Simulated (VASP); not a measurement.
Energy against volume of TaC (rock salt). These are MS2 meta-GGA, VASP's PBE PAW potentials (set 64) (plane waves; VASP) values and carry that method's errors. Numerical set-up: 520 eV cut-off, 14×14×14 Γ-centred mesh, first-order Methfessel-Paxton smearing of 0.10 eV, potentials Ta_pv C.

| V (Å³/atom) | E (eV/atom) |
|---|---|
| 10.338 | -3.63923 |
| 10.667 | -3.67569 |
| 10.997 | -3.68714 |
| 11.327 | -3.67720 |

Task: Fit these four points and predict the energy of the run at 11.657 Å³/atom.

Result: A cubic in V^(−2/3), the third-order Birch-Murnaghan form, passes through the four points with V0 = 11.00 Å³/atom and B0 = 345 GPa, and gives -3.6490 eV/atom there. The run gave -3.6490 eV/atom, +0.1 meV/atom from the fit; all five points give B0 = 345 GPa.

The compound is TaC in the rock salt structure. It was relaxed first.
